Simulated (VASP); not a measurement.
These are PBE GGA with D3 dispersion (Becke-Johnson damping), VASP's PBE PAW potentials (set 64) (plane waves; VASP) values and carry that method's errors.

VASP input:

**INCAR**
```
ALGO = Normal
DIPOL = 0.5 0.5 0.5
EDIFF = 1E-6
EFIELD = -0.1
ENCUT = 400
GGA = PE
IDIPOL = 3
ISIF = 2
ISMEAR = 0
ISYM = 0
IVDW = 12
LASPH = .True.
LCHARG = .False.
LDIPOL = .True.
LMAXMIX = 4
LORBIT = 11
LREAL = .False.
LVHAR = .True.
LWAVE = .False.
NELM = 100
PREC = Accurate
SIGMA = 0.05
SYSTEM = CdI2 monolayer
```

### POSCAR
```
CdI2 monolayer
38.8742340
  0.1090111944   0.0000000000   0.0000000000
 -0.0545055972   0.0944064714   0.0000000000
  0.0000000000   0.0000000000   0.5000000039
I Cd
2 1
Cart
  0.0545056517   0.0314687923   0.2052356356
 -0.0000000545   0.0629376791   0.2947643683
  0.1090111944   0.0000000000   0.2500000020
```

KPOINTS:
```
Automatic mesh
0
Gamma
12 12 1
0 0 0
```

### KPOINTS_OPT
```
k-points along high-symmetry lines
15
Line-mode
Reciprocal
  0.000000   0.000000   0.000000 ! GAMMA
  0.500000   0.000000   0.000000 ! M

  0.500000   0.000000   0.000000 ! M
  0.333333   0.333333   0.000000 ! K

  0.333333   0.333333   0.000000 ! K
  0.000000   0.000000   0.000000 ! GAMMA
```

POTCAR, in this order: I Cd (PBE.64 set). Program: vasp_std.

The resulting files:

### OUTCAR
```
 ion  position               nearest neighbor table
   1  0.667  0.333  0.410-   3 3.00   3 3.00   3 3.00
   2  0.333  0.667  0.590-   3 3.00   3 3.00   3 3.00
   3  0.000  0.000  0.500-   1 3.00   2 3.00   1 3.00   2 3.00   1 3.00   2 3.00
 Subroutine IBZKPT returns following result:
 Found     74 irreducible k-points:

 Following reciprocal coordinates:
            Coordinates               Weight
  0.000000  0.000000  0.000000      1.000000
  0.083333  0.000000  0.000000      2.000000
  0.000000  0.083333  0.000000      2.000000
 -0.083333  0.083333  0.000000      2.000000
  0.166667  0.000000  0.000000      2.000000
  0.000000  0.166667  0.000000      2.000000
 -0.166667  0.166667  0.000000      2.000000
  0.250000 -0.000000  0.000000      2.000000
  0.000000  0.250000  0.000000      2.000000
 -0.250000  0.250000  0.000000      2.000000
  0.333333 -0.000000  0.000000      2.000000
  0.000000  0.333333  0.000000      2.000000
 -0.333333  0.333333  0.000000      2.000000
  0.416667  0.000000  0.000000      2.000000
  0.000000  0.416667  0.000000      2.000000
 -0.416667  0.416667  0.000000      2.000000
  0.500000 -0.000000  0.000000      1.000000
  0.000000  0.500000  0.000000      1.000000
  0.500000  0.500000  0.000000      1.000000
  0.083333  0.083333  0.000000      2.000000
 -0.083333  0.166667  0.000000      2.000000
 -0.166667  0.083333  0.000000      2.000000
  0.166667  0.083333  0.000000      2.000000
 -0.083333  0.250000  0.000000      2.000000
 -0.250000  0.166667  0.000000      2.000000
 -0.166667  0.250000  0.000000      2.000000
  0.083333  0.166667  0.000000      2.000000
  0.250000 -0.083333  0.000000      2.000000
  0.250000  0.083333  0.000000      2.000000
 -0.083333  0.333333  0.000000      2.000000
 -0.333333  0.250000  0.000000      2.000000
 -0.250000  0.333333  0.000000      2.000000
  0.083333  0.250000  0.000000      2.000000
  0.333333 -0.083333  0.000000      2.000000
  0.333333  0.083333  0.000000      2.000000
 -0.083333  0.416667  0.000000      2.000000
 -0.416667  0.333333  0.000000      2.000000
 -0.333333  0.416667  0.000000      2.000000
  0.083333  0.333333  0.000000      2.000000
  0.416667 -0.083333  0.000000      2.000000
   k-points           NKPTS =     74   k-points in BZ     NKDIM =     74   number of bands    NBANDS=     17
   number of dos      NEDOS =    301   number of ions     NIONS =      3
   total plane-waves  NPLWV = 100352
   dimension x,y,z NGX =    28 NGY =   28 NGZ =  128
   dimension x,y,z NGXF=    56 NGYF=   56 NGZF=  256
   ions per type =               2   1
   PREC   = accura    normal or accurate (medium, high low for compatibility)
   ISTART =      0    job   : 0-new  1-cont  2-samecut
   ICHARG =      2    charge: 1-file 2-atom 10-const
   ISPIN  =      1    spin polarized calculation?
   LNONCOLLINEAR =      F non collinear calculations
   LSORBIT =      F    spin-orbit coupling
   INIWAV =      1    electr: 0-lowe 1-rand  2-diag
   ENCUT  =  400.0 eV  29.40 Ry    5.42 a.u.   6.91  6.91 31.70*2*pi/ulx,y,z
   NELM   =    100;   NELMIN=  2; NELMDL= -5     # of ELM steps
   EDIFF  = 0.1E-05   stopping-criterion for ELM
   LREAL  =      F    real-space projection
   NLSPLINE    = F    spline interpolate recip. space projectors
   LMAXMIX     =    4 max onsite mixed and CHGCAR
   VOSKOWN=      0    Vosko Wilk Nusair interpolation
   EDIFFG = 0.1E-04   stopping-criterion for IOM
   NSW    =      0    number of steps for IOM
   NBLOCK =      1;   KBLOCK =      1    inner block; outer block
   IBRION =     -1    ionic relax: 0-MD 1-quasi-New 2-CG
   NFREE  =      0    steps in history (QN), initial steepest desc. (CG)
   ISIF   =      2    stress and relaxation
...
```

OSZICAR:
```
       N       E                     dE             d eps       ncg     rms          rms(c)
DAV:   1     0.186248801665E+03    0.18625E+03   -0.80313E+03  2516   0.915E+02
DAV:   2     0.109831383655E+02   -0.17527E+03   -0.17258E+03  3419   0.219E+02
DAV:   3    -0.544746037218E+01   -0.16431E+02   -0.16313E+02  2802   0.806E+01
DAV:   4    -0.587273468415E+01   -0.42527E+00   -0.42521E+00  4070   0.125E+01
DAV:   5    -0.587518855230E+01   -0.24539E-02   -0.24538E-02  3448   0.976E-01    0.644E+00
DAV:   6    -0.554936611220E+01    0.32582E+00   -0.75158E-01  3181   0.888E+00    0.542E+00
DAV:   7    -0.552767430099E+01    0.21692E-01   -0.36670E-01  3256   0.393E+00    0.141E+00
DAV:   8    -0.552279558375E+01    0.48787E-02   -0.63335E-02  3080   0.268E+00    0.612E-01
DAV:   9    -0.552268320438E+01    0.11238E-03   -0.33710E-03  3300   0.443E-01    0.296E-01
DAV:  10    -0.552281499134E+01   -0.13179E-03   -0.52317E-04  3260   0.158E-01    0.828E-02
DAV:  11    -0.552294685987E+01   -0.13187E-03   -0.10753E-04  3188   0.636E-02    0.185E-02
DAV:  12    -0.552302894748E+01   -0.82088E-04   -0.12287E-05  3262   0.258E-02    0.122E-02
DAV:  13    -0.552313502326E+01   -0.10608E-03   -0.12838E-05  3145   0.186E-02    0.628E-03
DAV:  14    -0.552320806476E+01   -0.73042E-04   -0.76081E-06  2877   0.120E-02    0.452E-03
DAV:  15    -0.552327689672E+01   -0.68832E-04   -0.99764E-06  2739   0.107E-02    0.226E-03
DAV:  16    -0.552329900360E+01   -0.22107E-04   -0.25383E-06  2743   0.492E-03    0.296E-03
DAV:  17    -0.552330594969E+01   -0.69461E-05   -0.50753E-07  2624   0.239E-03    0.893E-04
DAV:  18    -0.552330916418E+01   -0.32145E-05   -0.20026E-07  2550   0.155E-03    0.896E-04
DAV:  19    -0.552330997033E+01   -0.80616E-06   -0.33558E-08  2719   0.669E-04
   1 F= -.62730891E+01 E0= -.62730891E+01  d E =-.830395E-12
       N       E                     dE             ncg
```

File OUTCAR:
```
------------------------ aborting loop because EDIFF is reached ----------------------------------------
 Edisp (eV)   -0.74978
  FORCE on cell =-STRESS in cart. coord.  units (eV):
  Direction    XX          YY          ZZ          XY          YZ          ZX
  --------------------------------------------------------------------------------------
  Total      -0.01710    -0.01712    -0.08380    -0.00002    -0.00001     0.00001
  in kB      -0.09061    -0.09072    -0.44412    -0.00009    -0.00003     0.00005
  external pressure =       -0.21 kB  Pullay stress =        0.00 kB
  volume of cell :      302.29
      direct lattice vectors                 reciprocal lattice vectors
     4.237726682  0.000000000  0.000000000     0.235975577  0.136240552  0.000000000
    -2.118863341  3.669979261  0.000000000     0.000000000  0.272481104  0.000000000
     0.000000000  0.000000000 19.437117153     0.000000000  0.000000000  0.051447959
  FREE ENERGIE OF THE ION-ELECTRON SYSTEM (eV)
  ---------------------------------------------------
  free  energy   TOTEN  =        -6.2730890564 eV

  energy  without entropy=       -6.2730890564  energy(sigma->0) =       -6.27308906

 total charge

# of ion       s       p       d       tot
------------------------------------------
    1        1.513   2.775   0.013   4.301
    2        1.514   2.772   0.013   4.299
    3        0.382   0.236   9.573  10.191
--------------------------------------------------
tot          3.409   5.783   9.599  18.791
```
(Selected blocks of OUTCAR.)

The cell holds a wide vacuum, so values per volume refer to the whole cell. The sign of EFIELD follows VASP, where electrons move along the field's direction.

The cell is a sheet with vacuum, built from a generated structure.
